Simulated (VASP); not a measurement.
A cell of Re (hcp) near equilibrium:

```
Re
1.0
    1.38613    -2.40084     0.00000
    1.38613     2.40084     0.00000
    0.00000     0.00000     4.48563
Re
2
Cartesian
  1.38613   0.80028   1.12141
  1.38613  -0.80028   3.36422
```

All values below come from PBE GGA, VASP's PBE PAW potentials (set 64) (plane waves; VASP).

```tsv
run	ΔE (meV/atom)	σxx	σyy	σzz	largest shear component, with its sign (GPa)	largest force (eV/Å)
as it is	0.0	0.09	0.09	0.07	0.00	0.000
after one change	12.0	2.33	-1.17	-0.24	0.00	0.476
```
Stress is in GPa, positive when the cell is compressed.

Question: Name the change that produced these shifts.
A) atom 2 (Re) moved by -0.100 Å along y
B) atom 1 (Re) moved by -0.050 Å along x
C) atom 1 (Re) moved by -0.075 Å along y
D) atom 2 (Re) moved by 0.075 Å along x

Answer: A, atom 2 (Re) moved by -0.100 Å along y

The compound is Re in the hcp structure.
